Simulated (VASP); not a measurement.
# Ti5WC6: single point with PBE

Ti5WC6:

```xyz
12
Lattice="3.0703 0.0000 -0.0001 0.0000 3.0698 0.0003 -0.0004 0.0012 12.9888" Properties=species:S:1:pos:R:3 pbc="T T T"
Ti   -0.0004    0.0011   10.7858
Ti    1.5348    1.5357    8.6451
Ti   -0.0002    0.0007    6.4942
Ti    1.5350    1.5352    4.3434
Ti    0.0000    0.0002    2.2028
W     1.5352    1.5349    0.0006
C    -0.0003    0.0009    8.6623
C     1.5349    1.5355    6.4944
C    -0.0001    0.0005    4.3266
C     1.5351    1.5351    2.1512
C    -0.0001   -0.0001    0.0000
C     1.5348    1.5359   10.8382
```

* Program: VASP 6.6.1
* Task: single point
* Functional: PBE
* Potentials or basis: VASP PAW PBE potentials, release 64 (Ti_sv, W_sv, C)
* Cutoff: 520 eV
* k mesh: 8 × 8 × 2
* Occupations: gaussian, width 0.2 eV
* Spin: no spin polarisation

```
Pressure               : 0.3 GPa
Largest force          : 0.020 eV/Å
Band gap on the k mesh : zero (bands 49 and 50 overlap by 1.43 eV)
```

Forces on the atoms (eV/Å):
```
Ti   0.000  0.000 -0.015
Ti   0.000  0.000  0.001
Ti   0.000  0.000  0.000
Ti   0.000  0.001  0.003
Ti   0.000  0.000  0.020
W   -0.001  0.000 -0.004
C    0.000  0.000 -0.001
C    0.000  0.000  0.001
C    0.000 -0.001 -0.002
C    0.000  0.000  0.004
C    0.001  0.001  0.002
C    0.000  0.000 -0.009
```

Levels at points of the mesh, in eV from the Fermi level:
```tsv
k point	band 46	band 47	band 48	band 49	band 50	band 51	band 52	band 53
(0.00, 0.00, 0.00)	-0.54	-0.54	-0.33	-0.33	-0.32	0.14	0.26	0.26
(0.50, 0.00, 0.00)	-2.91	-2.83	-2.80	0.88	1.67	1.73	2.16	2.21
(0.00, 0.50, 0.00)	-2.91	-2.83	-2.81	0.88	1.67	1.73	2.16	2.21
(0.50, 0.50, 0.00)	-2.11	-0.77	-0.77	-0.60	-0.52	1.20	1.20	1.26
(0.00, 0.00, 0.50)	-0.58	-0.36	-0.35	-0.34	-0.34	-0.16	-0.08	-0.08
(0.50, 0.00, 0.50)	-2.90	-2.84	-2.83	0.91	1.73	1.79	1.96	2.13
(0.00, 0.50, 0.50)	-2.90	-2.84	-2.83	0.91	1.73	1.79	1.96	2.13
(0.50, 0.50, 0.50)	-1.52	-1.47	-1.24	-0.31	-0.31	0.29	0.29	2.18
```

It took 23 min on 1 thread of Intel Xeon 8259CL, on a shared host, peak memory 0.5 GiB.

Caveat: spin-orbit coupling is left out, which moves the levels of the heavy elements.
